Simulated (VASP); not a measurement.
All values below come from r2SCAN meta-GGA, VASP's PBE PAW potentials (set 64) (plane waves; VASP).

VASP input:

### KPOINTS
```
Automatic mesh
0
Gamma
8 8 8
0 0 0
```

POSCAR:
```
AgCl
1.0
  0.0000000000   2.5216143236   2.5216143236
  2.5216143236   0.0000000000   2.5216143236
  2.5216143236   2.5216143236   0.0000000000
Ag Cl
1 1
Cartesian
  0.0000000000   0.0000000000   0.0000000000
  2.5216143236   2.5216143236   2.5216143236
```

### INCAR
```
SYSTEM=AgCl
PREC=Accurate; ENCUT=480; LREAL=.FALSE.
LASPH=.TRUE.
EDIFF=1E-7; NELM=100; ALGO=Normal
LMAXMIX=4; LMIXTAU=.TRUE.
ISMEAR=0; SIGMA=0.05
METAGGA=R2SCAN
IBRION=2; NSW=40; ISIF=3
EDIFFG=-0.01; PSTRESS=300
LWAVE=.FALSE.; LCHARG=.FALSE.
```

POTCAR, in this order: Ag Cl (PBE.64 set). Program: vasp_std.

Output

OSZICAR:
```
       N       E                     dE             d eps       ncg     rms          rms(c)
DAV:   1     0.764494734479E+02    0.76449E+02   -0.88344E+03   762   0.124E+03
DAV:   2    -0.291806777103E+02   -0.10563E+03   -0.10007E+03   899   0.267E+02
DAV:   3    -0.328100609154E+02   -0.36294E+01   -0.36199E+01   899   0.536E+01
DAV:   4    -0.328376267127E+02   -0.27566E-01   -0.27563E-01   869   0.511E+00
DAV:   5    -0.328379880693E+02   -0.36136E-03   -0.36135E-03   899   0.574E-01    0.149E+01
DAV:   6    -0.277782612928E+02    0.50597E+01   -0.42906E+00   754   0.264E+01    0.107E+01
DAV:   7    -0.278401559253E+02   -0.61895E-01   -0.38016E-01   779   0.876E+00    0.568E+00
DAV:   8    -0.278777497196E+02   -0.37594E-01   -0.13901E-01   789   0.387E+00    0.140E+00
DAV:   9    -0.278220467460E+02    0.55703E-01   -0.97860E-02   764   0.353E+00    0.776E-01
DAV:  10    -0.278992318996E+02   -0.77185E-01   -0.50331E-02   764   0.269E+00    0.165E-01
DAV:  11    -0.278992721530E+02   -0.40253E-04   -0.19168E-03   844   0.457E-01    0.161E-01
DAV:  12    -0.279000141318E+02   -0.74198E-03   -0.10671E-03   774   0.348E-01    0.953E-02
DAV:  13    -0.278998910946E+02    0.12304E-03   -0.10461E-04   849   0.143E-01    0.631E-02
DAV:  14    -0.279000368501E+02   -0.14576E-03   -0.63259E-05   769   0.902E-02    0.283E-02
DAV:  15    -0.279000897867E+02   -0.52937E-04   -0.38011E-05   769   0.671E-02    0.554E-03
DAV:  16    -0.279000887885E+02    0.99816E-06   -0.86035E-07   809   0.973E-03    0.516E-03
DAV:  17    -0.279000891740E+02   -0.38552E-06   -0.66356E-07   834   0.120E-02    0.292E-03
DAV:  18    -0.279000890611E+02    0.11294E-06   -0.22993E-07   652   0.587E-03    0.142E-03
DAV:  19    -0.279000892076E+02   -0.14653E-06   -0.13313E-08   377   0.124E-03    0.110E-03
DAV:  20    -0.279000892001E+02    0.75738E-08   -0.11769E-09   377   0.337E-04
   1 F= -.21895592E+02 E0= -.21895592E+02  d E =-.218956E+02
```

OUTCAR:
```
------------------------ aborting loop because EDIFF is reached ----------------------------------------
  FORCE on cell =-STRESS in cart. coord.  units (eV):
  Direction    XX          YY          ZZ          XY          YZ          ZX
  --------------------------------------------------------------------------------------
  Total        6.0039967      6.0039967      6.0039967      0.0000000     -0.0000000      0.0000000
  in kB      299.9749881    299.9749881    299.9749881      0.0000000     -0.0000000      0.0000000
  external PRESSURE =      -0.0250119 kB  Pullay stress =     300.0000000 kB
  volume of cell :       32.07
      direct lattice vectors                 reciprocal lattice vectors
     0.000000000  2.521614324  2.521614324    -0.198285676  0.198285676  0.198285676
     2.521614324  0.000000000  2.521614324     0.198285676 -0.198285676  0.198285676
     2.521614324  2.521614324  0.000000000     0.198285676  0.198285676 -0.198285676
  FREE ENERGIE OF THE ION-ELECTRON SYSTEM (eV)
  ---------------------------------------------------
  free  energy   TOTEN  =       -27.9000892001 eV

  energy  without entropy=      -27.9000892001  energy(sigma->0) =      -27.90008920
  enthalpy is  TOTEN    =       -21.8955918673 eV   P V=        6.0044973328

 reached required accuracy - stopping structural energy minimisation
```
(Selected blocks of OUTCAR.)

The compound is AgCl, held by symmetry in the rock salt structure, which real AgCl leaves for other phases at much lower pressure. It was relaxed first under an external pressure of 30 GPa.
